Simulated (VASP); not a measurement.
VASP runs on CdS (space group F-43m) share one base input (PBE GGA, plane waves, VASP's PBE PAW potentials (set 64)) and change the settings named in each case.

KPOINTS:
```
Automatic mesh
0
Gamma
7 7 7
0 0 0
```

INCAR:
```
ALGO = Normal
EDIFF = 1E-6
ENCUT = 300
GGA = PE
ISIF = 2
ISMEAR = 0
LASPH = T
LCHARG = F
LMAXMIX = 4
LREAL = F
LWAVE = F
NELM = 100
PREC = Accurate
SIGMA = 0.01
SYSTEM = CdS
```

**POSCAR**
```
CdS
1
    0.0000000000     2.9550210000     2.9550210000
    2.9550210000     0.0000000000     2.9550210000
    2.9550210000     2.9550210000     0.0000000000
Cd S
1 1
Direct
  0.0000000000   0.0000000000   0.0000000000
  0.2500000000   0.2500000000   0.2500000000
```

POTCAR, in this order: Cd S (PBE.64 set). Program: vasp_std.

| change | E(σ→0) (eV/atom) | pressure (GPa) |
|---|---|---|
| base run | -3.0695 | 0.65 |
| GGA = PS | -3.3984 | -2.24 |
| GGA_COMPAT = .FALSE., LNONCOLLINEAR = .TRUE., LSORBIT = .TRUE., MAGMOM = 0.0 0.0 0.0 0.0 0.0 0.0, program vasp_ncl | -3.0837 | 0.59 |
| KPOINTS 5×5×5 Γ-centred mesh | -3.0660 | 0.68 |
 Energies of different potentials or functionals have different zeros.  At 300 eV the pressure can carry a Pulay error.

Left out are runs that ran out of time, are held back, or changed the cell or the kind of run, fixed moments of cells without a moment, rows past the twelfth, gaps on odd meshes, pressures of charged cells and columns that move by less than the noise.

The structure comes from a computed database's CdS entry; how it stands against other phases isn't given here. The cell was not relaxed at this level, its lattice was scaled by up to 2.5 %.
